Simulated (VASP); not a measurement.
Level of theory: PBE GGA, VASP's PBE PAW potentials (set 64) (plane waves; VASP 6.6.1).

VASP input:

### KPOINTS
```
Automatic mesh
0
Gamma
1 1 1
0 0 0
```

### INCAR
```
ALGO = Fast
EDIFF = 1E-6
ENCUT = 400
GGA = PE
ISMEAR = 0
ISPIN = 2
ISYM = 0
LASPH = .TRUE.
LCHARG = .FALSE.
LHYPERFINE = .TRUE.
LMAXMIX = 4
LORBIT = 11
LREAL = Auto
LWAVE = .TRUE.
MAGMOM = 64*0.0156
NELECT = 267.0
NELM = 100
NELMIN = 4
NUPDOWN = 1
PREC = Normal
SIGMA = 0.05
SYSTEM = CuGa31As32
```

**POSCAR**
```
CuGa31As32
1
   11.5222104216     0.0000000000     0.0000000000
    0.0000000000    11.5222104216     0.0000000000
    0.0000000000     0.0000000000    11.5222104216
Ga As Cu
31 32 1
Direct
  0.4999594635   0.0001248857   0.0002283221
  0.7493084213   0.2505337037   0.9993736730
  0.7492774789   0.9991148356   0.2508886158
  0.9999790044   0.9999771068   0.0000343989
  0.2507749639   0.2506976909   0.0010384831
  0.4999787536   0.5000536760   0.0001937768
  0.7492211753   0.7493246198   0.0008728821
  0.2507928184   0.0010675367   0.2509232980
  0.5032898606   0.2529411368   0.2528472729
  0.7476184026   0.4970118678   0.2525779334
  0.4999708826   0.0001212849   0.5000699536
  0.7475309988   0.2527482670   0.4970383705
  0.7491514939   0.0009595289   0.7492331270
  0.9998729338   0.5000010205   0.0003030913
  0.2506350836   0.7494778555   0.9993999462
  0.0009508037   0.2507136194   0.2508531231
  0.2525674930   0.5031567862   0.2526267986
  0.4970079406   0.7474777632   0.2526350603
  0.9998690222   0.0000223214   0.5000231043
  0.2525516272   0.2527922665   0.5033050330
  0.7472931243   0.7472811883   0.5030845678
  0.2507652671   0.9991288957   0.7492879495
  0.4970773823   0.2525728970   0.7478312794
  0.7475930338   0.5028711242   0.7477230821
  0.9991783281   0.7494477448   0.2508634279
  0.0000739383   0.5000509275   0.5000755566
  0.2525511022   0.7475699379   0.4970401164
  0.9991842756   0.2506242192   0.7493416731
  0.2523008040   0.4970302717   0.7478229123
  0.5028940095   0.7475299930   0.7478055190
  0.0007884705   0.7493923439   0.7492137132
  0.6250509186   0.1250748911   0.1252758684
  0.8749704992   0.3748772380   0.1252012147
  0.8749705808   0.1251160182   0.3749891219
  0.1251782234   0.1251677305   0.1252326173
  0.3754439635   0.3754457003   0.1261960579
  0.6246596515   0.6246673425   0.1260541261
  0.8748240672   0.8748763075   0.1252234763
  0.3755031593   0.1263279055   0.3755626663
  0.6207016554   0.3797899632   0.3796815522
  0.8740861480   0.6246743813   0.3754369924
  0.6245893101   0.1261537958   0.6246041938
  0.8741589647   0.3753865064   0.6247408285
  0.8748001603   0.1251296161   0.8748783644
  0.1250055043   0.6250878690   0.1251964647
  0.3749877594   0.8750870054   0.1252562668
  0.1260711522   0.3754743728   0.3754613412
  0.3792799408   0.6206783851   0.3794464941
  0.6245716894   0.8740152913   0.3755041117
  0.1250416220   0.1249987582   0.6250734192
  0.3791134051   0.3793379461   0.6213370944
  0.6207841640   0.6206766438   0.6211698051
  0.8748265713   0.8750144435   0.6250619086
  0.3749437101   0.1250395651   0.8750962611
  0.6247221662   0.3753534609   0.8743028260
  0.8750376522   0.6251066214   0.8750928667
  0.1250897307   0.8751261641   0.3750533416
  0.1259785494   0.6246980550   0.6246945446
  0.3754517476   0.8740448060   0.6246880995
  0.1249197976   0.3749002631   0.8752730040
  0.3752559611   0.6246875332   0.8742561442
  0.6250327527   0.8751472082   0.8751027663
  0.1251480840   0.8748791464   0.8748681185
  0.4996393806   0.5000487485   0.5007219808
```

POTCAR, in this order: Ga As Cu (PBE.64 set). Program: vasp_gam. Read from the step before: WAVECAR.

The resulting files:

### OSZICAR
```
       N       E                     dE             d eps       ncg     rms          rms(c)
DAV:   1    -0.250874606043E+03   -0.25087E+03   -0.20596E-04  1016   0.109E-01    0.369E-02
RMM:   2    -0.250874625402E+03   -0.19360E-04   -0.41712E-04   729   0.590E-02    0.676E-02
RMM:   3    -0.250874575974E+03    0.49429E-04   -0.14933E-04   624   0.419E-02    0.498E-03
RMM:   4    -0.250874576454E+03   -0.48067E-06   -0.26769E-05   729   0.837E-03    0.226E-03
RMM:   5    -0.250874577029E+03   -0.57413E-06   -0.57078E-06   584   0.531E-03
   1 F= -.25087458E+03 E0= -.25085380E+03  d E =-.415531E-01  mag=     1.0000
```

File OUTCAR:
```
------------------------ aborting loop because EDIFF is reached ----------------------------------------
  FORCE on cell =-STRESS in cart. coord.  units (eV):
  Direction    XX          YY          ZZ          XY          YZ          ZX
  --------------------------------------------------------------------------------------
  Total       35.6876598     35.5518968     35.7283743     -0.0530914     -0.0470784     -0.0370760
  in kB       37.3784464     37.2362513     37.4210898     -0.0556068     -0.0493089     -0.0388326
  external PRESSURE =      37.3452625 kB  Pullay stress =       0.0000000 kB
  volume of cell :     1529.70
      direct lattice vectors                 reciprocal lattice vectors
    11.522210422  0.000000000  0.000000000     0.086788903  0.000000000  0.000000000
     0.000000000 11.522210422  0.000000000     0.000000000  0.086788903  0.000000000
     0.000000000  0.000000000 11.522210422     0.000000000  0.000000000  0.086788903
 POSITION                                       TOTAL-FORCE (eV/Angst)
 -----------------------------------------------------------------------------------
      5.76064      0.00144      0.00263        -0.000195      0.001173      0.003663
      8.63369      2.88670     11.51499        -0.003442      0.007250      0.001348
      8.63333     11.51201      2.89079         0.000803      0.010639     -0.004122
     11.52197     11.52195      0.00040         0.000268      0.002384      0.002142
      2.88948      2.88859      0.01197         0.000598      0.002628     -0.006890
      5.76086      5.76172      0.00223         0.000200      0.001244      0.001018
      8.63268      8.63388      0.01006         0.003404      0.002852     -0.003139
      2.88969      0.01230      2.89119         0.000813     -0.009853     -0.002903
      5.79901      2.91444      2.91336         0.003232     -0.009878     -0.004042
      8.61422      5.72668      2.91026         0.004401     -0.006038     -0.004337
      5.76077      0.00140      5.76191         0.000549      0.003295      0.001818
      8.61321      2.91222      5.72698         0.006628     -0.007127     -0.005373
      8.63188      0.01106      8.63282         0.004547     -0.011523      0.003320
     11.52075      5.76112      0.00349         0.002630      0.001537     -0.000003
      2.88787      8.63564     11.51530         0.006359     -0.006615      0.002200
      0.01096      2.88878      2.89038        -0.006184      0.002720     -0.003000
      2.91014      5.79748      2.91082        -0.009199      0.008172     -0.005801
      5.72663      8.61260      2.91091        -0.008743      0.003977     -0.002126
     11.52070      0.00026      5.76137         0.001301      0.002020      0.004304
      2.90995      2.91273      5.79919        -0.009578     -0.012152      0.006095
      8.61047      8.61033      5.79665         0.009440      0.007421      0.011685
      2.88937     11.51217      8.63345        -0.001248      0.007569      0.005538
      5.72743      2.91020      8.61667        -0.005025     -0.007594      0.008387
      8.61392      5.79419      8.61542         0.009021      0.006859      0.009642
     11.51274      8.63529      2.89050         0.006232     -0.002374      0.002180
      0.00085      5.76169      5.76198         0.000449      0.002253      0.002446
      2.90995      8.61366      5.72700        -0.009839      0.006951     -0.003256
     11.51281      2.88774      8.63407         0.007033      0.004951      0.003963
      2.90706      5.72689      8.61657        -0.005963     -0.002362      0.005892
      5.79445      8.61320      8.61637         0.006582      0.002574      0.004752
      0.00908      8.63466      8.63260        -0.004843     -0.003841      0.005661
      7.20197      1.44114      1.44345        -0.000660     -0.002377     -0.001184
     10.08159      4.31941      1.44259         0.003156     -0.002293     -0.005103
     10.08160      1.44161      4.32070        -0.000543     -0.005435      0.002951
      1.44233      1.44221      1.44296        -0.002803     -0.004064     -0.000308
      4.32594      4.32596      1.45406        -0.005045     -0.005496     -0.003299
      7.19746      7.19755      1.45242         0.003592      0.001811      0.002050
     10.07991     10.08051      1.44285         0.001057     -0.000156      0.000106
      4.32663      1.45558      4.32731        -0.009361     -0.006739     -0.006318
      7.15186      4.37602      4.37477         0.005445     -0.001728     -0.004872
     10.07140      7.19763      4.32586        -0.002602      0.002880      0.000866
      7.19665      1.45357      7.19682         0.003168      0.003325      0.007059
     10.07224      4.32528      7.19840        -0.004746     -0.000671     -0.000307
     10.07963      1.44177     10.08053         0.003552     -0.001517      0.001582
      1.44034      7.20239      1.44254        -0.003981      0.005726     -0.005668
      4.32069     10.08294      1.44323        -0.005067     -0.000017     -0.006581
      1.45262      4.32629      4.32614         0.001949     -0.005676     -0.000405
      4.37014      7.15159      4.37206         0.000664      0.014674     -0.007768
      7.19645     10.07059      4.32664         0.004529     -0.000119     -0.001110
      1.44076      1.44026      7.20223        -0.002615     -0.001700      0.001801
      4.36822      4.37081      7.15918        -0.001136     -0.007144      0.002677
      7.15281      7.15157      7.15725        -0.002425      0.007500     -0.003918
     10.07994     10.08210      7.20209         0.004079     -0.001295     -0.000988
      4.32018      1.44073     10.08304         0.000394     -0.006708      0.001938
      7.19818      4.32490     10.07390        -0.001075     -0.000519     -0.003910
     10.08237      7.20261     10.08300         0.001974     -0.000591      0.000197
      1.44131     10.08339      4.32144        -0.006112      0.000025     -0.000148
      1.45155      7.19790      7.19786         0.003388      0.001703      0.002332
      4.32603     10.07093      7.19779        -0.003213     -0.001881      0.002392
      1.43935      4.31968     10.08508        -0.002961      0.003545     -0.005072
      4.32378      7.19778     10.07336         0.000768      0.002965     -0.000785
      7.20176     10.08363     10.08312        -0.001869     -0.001308      0.001730
      1.44198     10.08054     10.08041        -0.000030      0.000692      0.000850
      5.75695      5.76167      5.76942         0.008299      0.003475     -0.011850
 -----------------------------------------------------------------------------------
    total drift:                               -0.027320     -0.007703     -0.068438
  FREE ENERGIE OF THE ION-ELECTRON SYSTEM (eV)
  ---------------------------------------------------
  free  energy   TOTEN  =      -250.8745770286 eV

  energy  without entropy=     -250.8330238987  energy(sigma->0) =     -250.85380046

 total charge

# of ion       s       p       d       tot
------------------------------------------
    1        1.083   1.145   0.126   2.353
    2        1.088   1.139   0.125   2.352
    3        1.088   1.139   0.125   2.352
    4        1.096   1.134   0.124   2.354
    5        1.088   1.138   0.125   2.352
    6        1.095   1.139   0.125   2.359
    7        1.088   1.139   0.125   2.352
    8        1.088   1.138   0.125   2.351
    9        1.091   1.133   0.124   2.348
   10        1.090   1.134   0.124   2.349
   11        1.095   1.140   0.125   2.360
   12        1.090   1.133   0.124   2.348
   13        1.088   1.139   0.125   2.352
   14        1.083   1.145   0.126   2.353
   15        1.088   1.138   0.125   2.351
   16        1.088   1.139   0.125   2.352
   17        1.091   1.134   0.125   2.350
   18        1.090   1.134   0.124   2.348
   19        1.083   1.145   0.126   2.353
   20        1.091   1.133   0.124   2.348
...
```
(Selected blocks of OUTCAR.)

The cell is charged, with a uniform compensating background, so the total energy and the pressure hold spurious terms and can't be compared with a neutral cell's as they stand.  The supercell is sampled at Γ alone, which is coarse: total energies, pressure and levels can be off, energies of defects by several tenths of an eV.

The cell is a supercell with a defect, built from GaAs (zinc blende): Cu_Ga, charge -3. Cu on a Ga site is a double acceptor, so its levels would be expected to be full at charge -2. The extra charge goes into conduction-band states spread over the whole cell, so this is not a localised charge state of the defect. The moment of 1 μB (fixed by NUPDOWN) is mostly of p character, which points to a hole left in the acceptor levels rather than to an s-like conduction electron: with PBE's too small gap, the lowest conduction state fills before the acceptor levels are full. It is spread over many atoms, with only a small part on Cu.
